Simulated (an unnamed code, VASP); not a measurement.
# WS2 (armchair WS2 ribbon N=9 bare edges): VASP beside the unnamed code

Wanted: the spread between two codes on one cell, functional and k mesh. Of the first pair: The structure shown is the start of the unnamed-code relaxation below; VASP solves that cell, so the two are compared at the walk's first step.

Method: plane waves, with VASP 6.6.1 beside it; PBE, in the unnamed code.

### 1. The structure

The cell holds 27 atoms: 9 W and 18 S. Cell: a = 19.720 Å, b = 10.140 Å, c = 5.811 Å, α = 90.0°, β = 90.0°, γ = 90.0°. Vacuum lies along a and b. The structure's axis is c.

### 2. The unnamed code: relaxation, PBE

The unnamed code runs on its default PAW (the set named soft_2) files.

The two programs are compared at the cell with which this relaxation starts, whose forces are those of its first step.

The input, input.yaml:

```yaml
crystal:
  lattice:
    - [19.72, 0.0, 0.0]
    - [0.0, 10.14, 0.0]
    - [0.0, 0.0, 5.8112831042]
  atoms:
    - { symbol: W, position: [0.190102648, 0.5, 0.031377669], spin: 0.3 }
    - { symbol: W, position: [0.337765577, 0.5, 0.992133789] }
    - { symbol: W, position: [0.5, 0.5, 0.00125937] }
    - { symbol: W, position: [0.662234423, 0.5, 0.992133789] }
    - { symbol: W, position: [0.809897352, 0.5, 0.031377669], spin: 0.3 }
    - { symbol: S, position: [0.171417085, 0.656784568, 0.322925277] }
    - { symbol: S, position: [0.171417085, 0.343215432, 0.322925277] }
    - { symbol: S, position: [0.336230041, 0.651217724, 0.334271396] }
    - { symbol: S, position: [0.336230041, 0.348782276, 0.334271396] }
    - { symbol: S, position: [0.5, 0.655863884, 0.334087884] }
    - { symbol: S, position: [0.5, 0.344136116, 0.334087884] }
    - { symbol: S, position: [0.663769959, 0.651217724, 0.334271396] }
    - { symbol: S, position: [0.663769959, 0.348782276, 0.334271396] }
    - { symbol: S, position: [0.828582915, 0.656784568, 0.322925277] }
    - { symbol: S, position: [0.828582915, 0.343215432, 0.322925277] }
    - { symbol: W, position: [0.252162553, 0.5, 0.51092523] }
    - { symbol: W, position: [0.419457162, 0.5, 0.500420126] }
    - { symbol: W, position: [0.580542838, 0.5, 0.500420126] }
    - { symbol: W, position: [0.747837447, 0.5, 0.51092523] }
    - { symbol: S, position: [0.258757187, 0.661461691, 0.82437079] }
    - { symbol: S, position: [0.258757187, 0.338538309, 0.82437079] }
    - { symbol: S, position: [0.419416518, 0.655394521, 0.833645345] }
    - { symbol: S, position: [0.419416518, 0.344605479, 0.833645345] }
    - { symbol: S, position: [0.580583482, 0.655394521, 0.833645345] }
    - { symbol: S, position: [0.580583482, 0.344605479, 0.833645345] }
    - { symbol: S, position: [0.741242813, 0.661461691, 0.82437079] }
    - { symbol: S, position: [0.741242813, 0.338538309, 0.82437079] }
magnetization:
  spin_polarized: true
kpoints:
  mp_grid: { grid: [1, 1, 11] }
  band_path: { path: ["Γ", Z], npoints: 90 }
scf:
  occupations: { method: fermi_dirac, width: 0.05 }
hamiltonian:
  xc: pbe
relax:
  max_steps: 40
  f_tol: 0.02
output:
  stress: true
```

Run with:

```console
$ dft run input.yaml --threads 4 --pin off --max-ram 16384MiB --backend cpu --events-out ev --progress --plain --runs-dir out
```

Numbers of over 12 decimals in the logs are rounded to 6 here.

Log:

```text
Warning: output.stress: scf.convergence.dr2_threshold = 1e-7 eV (the SCF's general default) is looser than the 2.7e-9 eV advised for a printed stress (1e-10 eV for each atom of the cell: 27). What an SCF threshold leaves in a stress goes as its square root, and in the free energy as the threshold itself, and one threshold admits the most on a small cell: [figures from the program's tests cut] Every solve of this run  [...]
Engine: dft, aarch64-unknown-linux-gnu
Pseudopotentials: kind: paw
Pseudopotential: W, paw, valence charge 14, recommended cutoff 420 eV (normal), W.paw
Pseudopotential: S, paw, valence charge 6, recommended cutoff 420 eV (normal), S.paw
Functional definition: PBE
  parameter kappa = 0.804
  parameter beta = 0.066725
  exchange = pbe_x(kappa = kappa, mu = beta*pi^2/3)
  correlation = pbe_c(beta = beta)
Crystal: 27 atoms, lattice volume = 1162.029 Å³
Basis set: ecut = 420 eV, 22727 PW (Γ), exchange–correlation on 270×144×80 points (8 copies of the dense FFT grid, shifted against one another)
Bands: 145, of which v1, the nominal top of the filled ones, is band 117 counted from 1 (116 counted from 0)
Symmetry: 4 space group operations
Space group: Pmm2 (ITA 25), of the structure as read, at distance tolerance 1.1e-4 Å
Magnetic group: BNS 25.57 (UNI 155), of the structure as read, at distance tolerance 1.1e-4 Å
k-points: 6 of 11 (time reversal used)
Non-local potential: W, projectors of the file, l = 0: 3, l = 1: 2, l = 2: 2, l = 3: 1
Non-local potential: S, projectors of the file, l = 0: 2, l = 1: 2, l = 2: 2
PAW form: soft (Blöchl's): semilocal exchange-correlation on the pseudo side does not see the compensation charge
PAW one-centre angular grid: W, 590 points (default); XC on 64 Gauss nodes
PAW one-centre angular grid: S, 110 points (default); XC on 64 Gauss nodes
Initial density: superposition of atomic densities (neutral atoms: chi_scale 0, normalization atom)
Starting moments: Σ|m| = 0.6 μB on 2 of 27 sites
Initial wavefunctions: pseudopotential atomic-orbital guess
Functional: x = pbe(κ = 0.804, μ = 0.219515), c = pbe(β = 0.066725)
SCF iter   1: F=—  HF=-109718.729591 eV  |F-HF|=—  |Δ(HF+E_count)|=         —  Δρ=1.77e-2 (↑1.77e-2 ↓1.72e-2)  dr2=2.08e1  dr2_m=1.18e-2  M=0.014 μB ∫|m|=0.505 μB  β_m=0.30  ethr=3.10e-3  ⟨swp⟩=8.0  Hψ=7468  notcnv=0  defer=8
Mixer restart at iter 1: flushing history
preconditioner: auto → Resta (q_TF=auto, 2.089 Å⁻¹)  ε∞=4.0  [insulator: Δε(μ)=0.421 eV  Ē_g=7.942 eV  σ=0.050 eV  W_gap=0.97  n_scr=172 (ndim 8)  ℏωp=13.9 eV  f_vac=0.479  D(μ)=0.33/eV (n_scr^D=0)  ε∞_Penn≈4.0  vacuum switching on, ρ_ref=4.6e-3 e/Å³]
spin=Collinear: Resta preconditioning applied to the charge; magnetization (m = ρ↑ − ρ↓) channel mixes plain (no charge-response kernel on spin).
SCF iter   2: F=—  HF=-109714.762697 eV  |F-HF|=—  |Δ(HF+E_count)|=    3.97e0  Δρ=1.03e-2 (↑1.03e-2 ↓1.01e-2)  dr2=6.59e0  dr2_m=6.25e-3  M=0.010 μB ∫|m|=0.478 μB  β_m=0.44  ethr=3.10e-3  ⟨swp⟩=3.0  Hψ=2842  notcnv=0  defer=182
SCF iter   3: F=—  HF=-109713.228845 eV  |F-HF|=—  |Δ(HF+E_count)|=    1.53e0  Δρ=4.86e-3 (↑4.68e-3 ↓4.86e-3)  dr2=1.24e0  dr2_m=1.67e-3  M=0.029 μB ∫|m|=0.398 μB  β_m=0.51  ethr=2.82e-3  ⟨swp⟩=2.9  Hψ=2635  notcnv=0  defer=182
SCF iter   4: F=—  HF=-109713.305763 eV  |F-HF|=—  |Δ(HF+E_count)|=   7.69e-2  Δρ=2.18e-3 (↑2.18e-3 ↓2.10e-3)  dr2=4.16e-1  dr2_m=8.28e-4  M=0.009 μB ∫|m|=0.331 μB  β_m=0.51  ethr=5.30e-4  ⟨swp⟩=3.0  Hψ=2965  notcnv=0  defer=186
SCF iter   5: F=—  HF=-109713.277466 eV  |F-HF|=—  |Δ(HF+E_count)|=   2.83e-2  Δρ=8.52e-4 (↑8.22e-4 ↓8.52e-4)  dr2=4.51e-2  dr2_m=4.32e-4  M=0.011 μB ∫|m|=0.270 μB  β_m=0.58  ethr=1.78e-4  ⟨swp⟩=2.0  Hψ=2328  notcnv=0  defer=186
SCF iter   6: F=—  HF=-109713.281737 eV  |F-HF|=—  |Δ(HF+E_count)|=         —  Δρ=4.25e-4 (↑4.25e-4 ↓4.15e-4)  dr2=1.07e-2  dr2_m=7.52e-4  M=0.003 μB ∫|m|=0.154 μB  β_m=0.58  ethr=1.93e-5  ⟨swp⟩=2.0  Hψ=2697  notcnv=0  defer=186
[...]
atom  18  W      0.00089492     0.00000000    -0.00370232
  atom  19  W     -0.00540542     0.00000000    -0.00065138
  atom  20  S     -0.00303031    -0.00215370     0.00077816
  atom  21  S     -0.00303031     0.00215370     0.00077816
  atom  22  S      0.00046280     0.00183307    -0.00049915
  atom  23  S      0.00046280    -0.00183307    -0.00049915
  atom  24  S     -0.00046280     0.00183307    -0.00049915
  atom  25  S     -0.00046280    -0.00183307    -0.00049915
  atom  26  S      0.00303031    -0.00215370     0.00077816
  atom  27  S      0.00303031     0.00215370     0.00077816
  max |Σ_I F_I| component: 2.43e-5 eV/Å
--- Stress (GPa, compression-positive) ---
        0.000089       0.000000       0.000000
        0.000000       0.051951       0.000000
        0.000000       0.000000      -4.029451
  P = ⅓ Tr σ = -1.3258 GPa (-13.258 kbar)
--- Band table (eV; the first three rows and the last of 12) ---
  k-point 0 ↑: bands = [... 113 lower, 0.9146, 1.2724, 1.3821, 1.5471, 1.9939, 2.0600, 2.2003, 2.2186, ... 24 higher]
  k-point 1 ↑: bands = [... 113 lower, 0.9015, 1.2790, 1.3783, 1.5547, 2.0142, 2.0785, 2.2010, 2.2145, ... 24 higher]
  k-point 2 ↑: bands = [... 113 lower, 0.8662, 1.2136, 1.4207, 1.5679, 2.0911, 2.1460, 2.2021, 2.2043, ... 24 higher]
  k-point 5 ↓: bands = [... 113 lower, 0.8829, 0.8930, 1.5518, 1.5793, 2.1763, 2.1857, 2.4652, 2.4653, ... 24 higher]
--- Relaxed structure (7 steps of the walk, 7 accepted, 0 SCFs on fresh bases) ---
  F+E_penalty+E_count = -109713.69940564 eV   max|allowed force component| = 5.405e-3 eV/Å
  atoms:
    - { symbol: W, position: [0.195789, 0.5, 0.048448] }
    - { symbol: W, position: [0.339565, 0.5, 0.990775] }
    - { symbol: W, position: [0.5, 0.5, 0.00339553] }
    - { symbol: W, position: [0.660435, 0.5, 0.990775] }
    - { symbol: W, position: [0.804211, 0.5, 0.048448] }
    - { symbol: S, position: [0.177542, 0.657157, 0.321241] }
    - { symbol: S, position: [0.177542, 0.342843, 0.321241] }
    - { symbol: S, position: [0.338287, 0.647918, 0.331342] }
    - { symbol: S, position: [0.338287, 0.352082, 0.331342] }
    - { symbol: S, position: [0.5, 0.653304, 0.332714] }
    - { symbol: S, position: [0.5, 0.346696, 0.332714] }
    - { symbol: S, position: [0.661713, 0.647918, 0.331342] }
    - { symbol: S, position: [0.661713, 0.352082, 0.331342] }
    - { symbol: S, position: [0.822458, 0.657157, 0.321241] }
    - { symbol: S, position: [0.822458, 0.342843, 0.321241] }
    - { symbol: W, position: [0.255272, 0.5, 0.513226] }
    - { symbol: W, position: [0.420615, 0.5, 0.502791] }
    - { symbol: W, position: [0.579385, 0.5, 0.502791] }
    - { symbol: W, position: [0.744728, 0.5, 0.513226] }
    - { symbol: S, position: [0.260438, 0.658498, 0.821018] }
    - { symbol: S, position: [0.260438, 0.341502, 0.821018] }
    - { symbol: S, position: [0.420551, 0.653195, 0.831573] }
    - { symbol: S, position: [0.420551, 0.346805, 0.831573] }
    - { symbol: S, position: [0.579449, 0.653195, 0.831573] }
    - { symbol: S, position: [0.579449, 0.346805, 0.831573] }
    - { symbol: S, position: [0.739562, 0.658498, 0.821018] }
    - { symbol: S, position: [0.739562, 0.341502, 0.821018] }
```

The job ended after 20 min (4 threads of Arm Neoverse V2, shared host; peak memory 14 GiB).

Reading the cycles: dr2 is the Hartree energy of the density residual (eV), the measure of convergence; HF is the Harris–Foulkes estimate of the energy, which meets the free energy F at convergence.

[end of part 1 of 3]

[Lines on the potential files, build, host, timing and source positions are cut from VASP's logs without a mark.]

[Logs are printed without paths, hosts, clocks, repeated set-up lines and the standing remarks that a program may print on its own settings, such as how far it seeks lower states.]

[Hosts, paths, dates, database ids (printed as entryN), source tags and the programs' standing remarks are cut or masked in the printed files.]

[VASP runs that did not converge can be left out without a line of their own.]
